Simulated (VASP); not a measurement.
Level of theory: LDA (Ceperley-Alder, Perdew-Zunger), VASP's LDA PAW potentials (set 64) (plane waves; VASP 6.6.1).

VASP ran on this input.

### KPOINTS
```
k-points along high-symmetry lines
10
Line-mode
Reciprocal
  0.000000   0.000000   0.000000 ! GAMMA
  0.000000   0.500000   0.000000 ! M

  0.000000   0.500000   0.000000 ! M
 -0.333333   0.666667   0.000000 ! K

 -0.333333   0.666667   0.000000 ! K
  0.000000   0.000000   0.000000 ! GAMMA

  0.000000   0.000000   0.000000 ! GAMMA
  0.000000   0.000000   0.500000 ! A

  0.000000   0.000000   0.500000 ! A
  0.000000   0.500000   0.500000 ! L

  0.000000   0.500000   0.500000 ! L
 -0.333333   0.666667   0.500000 ! H

 -0.333333   0.666667   0.500000 ! H
  0.000000   0.000000   0.500000 ! A

  0.000000   0.500000   0.500000 ! L
  0.000000   0.500000   0.000000 ! M

 -0.333333   0.666667   0.500000 ! H
 -0.333333   0.666667   0.000000 ! K
```

**INCAR**
```
ALGO = Normal
EDIFF = 1E-7
ENCUT = 520
ICHARG = 11
ISMEAR = 0
LASPH = .True.
LCHARG = .False.
LORBIT = 11
LREAL = .False.
LWAVE = .False.
NELM = 100
PREC = Accurate
SIGMA = 0.05
SYSTEM = Be
```

File POSCAR:
```
Be
1.0
  1.1166047665  -1.9340160257   0.0000000000
  1.1166047665   1.9340160257   0.0000000000
  0.0000000000   0.0000000000   3.5090069100
Be
2
Direct
  0.3333330000   0.6666670000   0.2500000000
  0.6666670000   0.3333330000   0.7500000000
```

POTCAR, in this order: Be (LDA.64 set). Program: vasp_std. Read from the step before: CHGCAR.

Output

### OSZICAR
```
       N       E                     dE             d eps       ncg     rms          rms(c)
DAV:   1    -0.330639706401E+01   -0.33064E+01   -0.17440E+03  1092   0.527E+02
DAV:   2    -0.757759313866E+01   -0.42712E+01   -0.40366E+01  1626   0.481E+01
DAV:   3    -0.760173274435E+01   -0.24140E-01   -0.24115E-01  1344   0.387E+00
DAV:   4    -0.760174046004E+01   -0.77157E-05   -0.77157E-05  1548   0.687E-02
DAV:   5    -0.760174046441E+01   -0.43694E-08   -0.45907E-08  1314   0.111E-03
DAV:   6    -0.760174046429E+01    0.11579E-09   -0.70073E-11  1374   0.333E-05
   1 F= -.76017405E+01 E0= -.76003753E+01  d E =-.273026E-02
```

**OUTCAR**
```
 val. band max:        6.1206895301   @ k =  -0.3333   0.6667   0.0000

 cond. band min:       6.3092039177   @ k =   0.0000   0.3889   0.0000



 k-point     1 :       0.0000    0.0000    0.0000
  band No.  band energies     occupation
      1      -4.3116      2.00000
      2       2.5458      2.00000
      3       8.5322      0.00000
      4      23.3429      0.00000
      5      23.3430      0.00000
      6      26.2746      0.00000

 k-point     2 :       0.0000    0.0556    0.0000
  band No.  band energies     occupation
      1      -4.2233      2.00000
      2       2.6650      2.00000
      3       8.5505      0.00000
      4      22.6228      0.00000
      5      22.7825      0.00000
      6      26.2938      0.00000

 k-point     3 :       0.0000    0.1111    0.0000
  band No.  band energies     occupation
      1      -3.9579      2.00000
      2       3.0224      2.00000
      3       8.5990      0.00000
      4      20.8528      0.00000
      5      21.6524      0.00000
      6      26.2721      0.00000

 k-point     4 :       0.0000    0.1667    0.0000
  band No.  band energies     occupation
      1      -3.5152      2.00000
      2       3.6168      2.00000
      3       8.6514      0.00000
      4      18.6642      0.00000
      5      20.4493      0.00000
      6      26.0083      0.00000

 k-point     5 :       0.0000    0.2222    0.0000
  band No.  band energies     occupation
      1      -2.8950      2.00000
      2       4.4455      2.00000
      3       8.6328      0.00000
      4      16.5176      0.00000
      5      19.3414      0.00000
      6      24.5223      0.00000

 k-point     6 :       0.0000    0.2778    0.0000
  band No.  band energies     occupation
      1      -2.0984      2.00000
      2       5.5038      2.00000
      3       8.3637      0.00000
      4      14.7892      0.00000
      5      18.3943      0.00000
      6      22.1272      0.00000

...
```

The density is held fixed in this step, so its total energy and stress have no physical meaning.

Be is a metal: the "val. band max" and "cond. band min" lines give only the highest filled and lowest empty levels at the sampled k-points, not the edges of a band gap.

The compound is Be in the hcp structure. It was relaxed first, which changed the volume by -7 %.
